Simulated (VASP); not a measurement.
# Si (R-3m) in VASP: further runs, part 2 of 2

VASP 6.6.1. Earlier steps stand in the parts before.

## (3) Relaxation of the atoms, PBEsol (strained cell)

INCAR reads:

```
SYSTEM = Si
ALGO = Normal ; EDIFF = 1E-7
EDIFFG = -0.002 ; ENCUT = 450
GGA = PS ; GGA_COMPAT = .False.
IBRION = 2 ; ISIF = 2
ISMEAR = 0 ; LASPH = .True.
LCHARG = .False. ; LREAL = .False.
LWAVE = .False. ; NELM = 120
NELMIN = 4 ; NSW = 60
PREC = Accurate ; SIGMA = 0.02
```

KPOINTS reads:

```
k-points
0
Gamma
  9 9 9
  0 0 0
```

POSCAR reads:

```
Si
1.0
    0.0427521945      2.7497909417      2.7497909417
    2.7497909417      0.0427521945      2.7497909417
    2.7497909417      2.7497909417      0.0427521945
Si
2
Direct
    0.0009409088      0.0009409088      0.0009409088
    0.2490590912      0.2490590912      0.2490590912
```

Potentials or basis: VASP PAW PBE potentials, release 64 (Si).

Started as:

```console
$ cat potpaw_PBE.64/Si/POTCAR > POTCAR
$ mpirun -np 1 vasp_std > vasp.out
```

OUTCAR:

```text
SYSTEM = Si
   EDIFF = 1E-7
   EDIFFG = -0.002
   ENCUT = 450
   GGA = PS
   IBRION = 2
   ISIF = 2
   ISMEAR = 0
   LASPH = .True.
   LREAL = .False.
   NELM = 120
   NELMIN = 4
   NSW = 60
   PREC = Accurate

 ion  position               nearest neighbor table
   1  0.001  0.001  0.001-   2 2.36   2 2.36   2 2.36   2 2.38
   2  0.249  0.249  0.249-   1 2.36   1 2.36   1 2.36   1 2.38

  LATTYP: Found a trigonal (rhomboedric) cell.
 ALAT       =     3.8890266387
 COS(alpha) =     0.5154851322

  Lattice vectors:

 A1 = (   0.0427521945,   2.7497909417,   2.7497909417)
 A2 = (   2.7497909417,   0.0427521945,   2.7497909417)
 A3 = (   2.7497909417,   2.7497909417,   0.0427521945)

Analysis of symmetry for initial positions (statically):
=====================================================================
 Subroutine PRICEL returns:
 Original cell was already a primitive cell.

 Routine SETGRP: Setting up the symmetry group for a
 trigonal (rhombohedral) supercell.

 Subroutine GETGRP returns: Found 12 space group operations
 (whereof  6 operations were pure point group operations)
 out of a pool of 12 trial point group operations.

The static configuration has the point symmetry C_3v.
 The point group associated with its full space group is D_3d.

Analysis of symmetry for dynamics (positions and initial velocities):
=====================================================================
 Subroutine PRICEL returns:
 Original cell was already a primitive cell.

 Routine SETGRP: Setting up the symmetry group for a
 trigonal (rhombohedral) supercell.

 Subroutine GETGRP returns: Found 12 space group operations
 (whereof  6 operations were pure point group operations)
 out of a pool of 12 trial point group operations.

The dynamic configuration has the point symmetry C_3v.
 The point group associated with its full space group is D_3d.

 Subroutine INISYM returns: Found 12 space group operations
[... 125 lines left out ...]
   IVDW    =     0    specifies the selected vdW correction
   LEPSILON=     F    determine dielectric tensor
   LRPA    =     F    only Hartree local field effects (RPA)
 conjugate gradient relaxation of ions
 non-spin polarized calculation
 Gauss-broadening in eV      SIGMA  =   0.02
  energy-cutoff  :      450.00
  volume of cell :       40.61
 maximum number of plane-waves:       905
   NGX = 13   NGY = 13   NGZ = 13

--------------------------------------- Ionic step        1  -------------------------------------------

 number of electron       8.0000000 magnetization

 Free energy of the ion-electron system (eV)
  ---------------------------------------------------
  ext. energy  EPLUGINS =         0.00000000
  ---------------------------------------------------
  free energy    TOTEN  =       -11.48349479 eV

  energy without entropy =      -11.48349479  energy(sigma->0) =      -11.48349479

------------------------ aborting loop because EDIFF is reached ----------------------------------------

  FORCE on cell =-STRESS in cart. coord.  units (eV):
  Direction    XX          YY          ZZ          XY          YZ          ZX
  --------------------------------------------------------------------------------------
  -------------------------------------------------------------------------------------
  Total       -0.2649230     -0.2649230     -0.2649230     -0.2964527     -0.2964527     -0.2964527
  in kB      -10.4507770    -10.4507770    -10.4507770    -11.6945734    -11.6945734    -11.6945734
  external PRESSURE =     -10.4507770 kB  Pullay stress =       0.0000000 kB
[... 59 lines left out ...]
--------------------------------------- Ionic step        3  -------------------------------------------

 number of electron       8.0000000 magnetization

 Free energy of the ion-electron system (eV)
  ---------------------------------------------------
  ext. energy  EPLUGINS =         0.00000000
  ---------------------------------------------------
  free energy    TOTEN  =       -11.48349825 eV

  energy without entropy =      -11.48349825  energy(sigma->0) =      -11.48349825

 E-fermi :   5.8378     XC(G=0):  -9.4993

 val. band max:        5.7217915578   @ k =   0.0000   0.0000   0.0000
 cond. band min:       6.1112523524   @ k =   0.4444   0.4444  -0.0000
 fundamental gap:      0.3894607945
 Fermi energy:         5.8378215258

 k-point     1 :       0.0000    0.0000    0.0000
  band No.  band energies     occupation
      1      -6.2450      2.00000
      2       5.5036      2.00000
      3       5.7218      2.00000
      4       5.7218      2.00000
      5       7.9051      0.00000
      6       8.2496      0.00000
      7       8.2496      0.00000
      8       8.8933      0.00000
[... 243 lines left out ...]
 k-point    24 :       0.4444    0.4444   -0.0000
  band No.  band energies     occupation
      1      -2.9536      2.00000
      2      -1.2515      2.00000
      3       2.7621      2.00000
      4       2.9609      2.00000
      5       6.1113      0.00000
      6       6.5653      0.00000
      7      14.8257      0.00000
      8      14.8559      0.00000

 [... further k-points ...]
[... 5 lines left out ...]
  --------------------------------------------------------------------------------------
  -------------------------------------------------------------------------------------
  Total       -0.2655190     -0.2655190     -0.2655190     -0.2929663     -0.2929663     -0.2929663
  in kB      -10.4742886    -10.4742886    -10.4742886    -11.5570403    -11.5570403    -11.5570403
  external PRESSURE =     -10.4742886 kB  Pullay stress =       0.0000000 kB
[... 17 lines left out ...]
  FREE ENERGIE OF THE ION-ELECTRON SYSTEM (eV)
  ---------------------------------------------------
  free  energy   TOTEN  =       -11.4834982532 eV

  energy  without entropy=      -11.4834982532  energy(sigma->0) =      -11.48349825

 reached required accuracy - stopping structural energy minimisation
```

OSZICAR:

```text
N       E                     dE             d eps       ncg     rms          rms(c)
DAV:   1     0.454702545506E+01    0.45470E+01   -0.30364E+03  1360   0.682E+02
DAV:   2    -0.114900911383E+02   -0.16037E+02   -0.15204E+02  2120   0.771E+01
DAV:   3    -0.116993709964E+02   -0.20928E+00   -0.20928E+00  1688   0.110E+01
[... 17 lines left out ...]
       N       E                     dE             d eps       ncg     rms          rms(c)
DAV:   1    -0.114834982364E+02   -0.12657E-06   -0.38738E-06  1488   0.126E-02    0.711E-04
DAV:   2    -0.114834982487E+02   -0.12291E-07   -0.12583E-07  1808   0.303E-03    0.295E-04
DAV:   3    -0.114834982507E+02   -0.19926E-08   -0.19629E-09   744   0.330E-04    0.161E-04
DAV:   4    -0.114834982532E+02   -0.24513E-08   -0.90038E-10   736   0.217E-04
   3 F= -.11483498E+02 E0= -.11483498E+02  d E =-.346135E-05
```

CONTCAR:

```text
Si
   1.00000000000000
     0.0427521945000000    2.7497909417000002    2.7497909417000002
     2.7497909417000002    0.0427521945000000    2.7497909417000002
     2.7497909417000002    2.7497909417000002    0.0427521945000000
  Si
     2
Direct
     0.0009789088382388    0.0009789088382388    0.0009789088382388
     0.2490210911617612    0.2490210911617612    0.2490210911617612

  0.00000000E+00  0.00000000E+00  0.00000000E+00
  0.00000000E+00  0.00000000E+00  0.00000000E+00
```

Wall time 32 s (1 thread of Intel Xeon 6975P-C, shared host); peak memory 0.16 GiB.

Results:

```
Free energy               : -11.4835 eV
Energy gained by relaxing : 0.0 meV/atom
Ionic steps               : 3
Pressure after relaxing   : -1.0 GPa
Band gap on the k mesh    : 0.39 eV, indirect (least direct gap 2.18 eV)
```

Final structure:
```
Si
1.0
     0.04275    2.74979    2.74979
     2.74979    0.04275    2.74979
     2.74979    2.74979    0.04275
Si
2
Direct
  0.00098 0.00098 0.00098
  0.24902 0.24902 0.24902
```

Caveat: the cell differs from its parent crystal (strained cell); the PAW data sets were made with another functional, which shifts forces and pressure a little. A k mesh can miss the band edges.

## (4) Relaxation of the atoms, PBEsol (strained cell)

INCAR reads:

```
PREC     = Accurate       # precision mode
ENCUT    = 450            # plane-wave cutoff, eV
EDIFF    = 1E-7           # SCF threshold, eV
ISMEAR   = 0              # smearing method
SIGMA    = 0.02           # smearing width, eV
LREAL    = F              # projectors in reciprocal space
LASPH    = T              # aspherical terms in the spheres
NELM     = 120            # most SCF steps
ALGO     = Normal         # electronic algorithm
ISIF     = 2              # what is computed and relaxed
LWAVE    = F              # write WAVECAR
LCHARG   = F              # write CHGCAR
GGA      = PS             # functional
IBRION   = 2              # ionic algorithm
NSW      = 60             # ionic steps
EDIFFG   = -0.002         # ionic threshold
GGA_COMPAT= F            
NELMIN   = 4
```

KPOINTS reads:

```
regular mesh
0
Gamma
  9 9 9
```

POSCAR reads:

```
Si
1.0
    0.0414025346      2.7504657717      2.7504657717
    2.7504657717      0.0414025346      2.7504657717
    2.7504657717      2.7504657717      0.0414025346
Si
2
Direct
    0.0010424913      0.0010424913      0.0010424913
    0.2489575087      0.2489575087      0.2489575087
```

Started as:

```console
$ cat potpaw_PBE.64/Si/POTCAR > POTCAR
$ mpirun -np 1 vasp_std > vasp.out
```

It took 32 s on 1 thread of Intel Xeon 6975P-C, shared host; peak memory 0.16 GiB.

It converged, with:

- Free energy: -11.4835 eV
- Energy gained by relaxing: 0.0 meV/atom
- Ionic steps: 3
- Pressure after relaxing: -1.2 GPa
- Band gap on the k mesh: 0.40 eV, indirect (least direct gap 2.19 eV)

Stress tensor (GPa, compression positive):
```
-1.18 -1.12 -1.12
-1.12 -1.18 -1.12
-1.12 -1.12 -1.18
```

Final structure:
```
Si
1.0
     0.04140    2.75047    2.75047
     2.75047    0.04140    2.75047
     2.75047    2.75047    0.04140
Si
2
Direct
  0.00094 0.00094 0.00094
  0.24906 0.24906 0.24906
```

Levels at points of the mesh, in eV from the valence-band top:
```
           k point  band 1  band 2  band 3  band 4  band 5  band 6  band 7  band 8
(0.00, 0.00, 0.00)  -11.95   -0.21    0.00    0.00    2.19    2.53    2.53    3.15
```

Caveat: the cell differs from its parent crystal (strained cell); the PAW data sets were made with another functional, which shifts forces and pressure a little. A k mesh can miss the band edges.

## (5) The runs side by side

```tsv
cell	gap on the mesh (eV)	pressure (GPa)
atoms relaxed from a = 3.887 Å, angles 58.9°, 2 atoms	0.38	-0.8
atoms relaxed from a = 3.889 Å, angles 59.0°, 2 atoms	0.39	-1.0
atoms relaxed from a = 3.890 Å, angles 59.0°, 2 atoms	0.40	-1.2
```

Alike in all rows: task relaxation of the atoms; level PBEsol; potentials or basis VASP PAW PBE potentials, release 64 (Si); no spin polarisation; k mesh 9 × 9 × 9; cutoff (eV) 450; smearing gaussian 0.02 eV.

Caveats: the PAW data sets were made with another functional, which shifts forces and pressure a little.

Absolute energies hang on the potentials; compare differences alone.
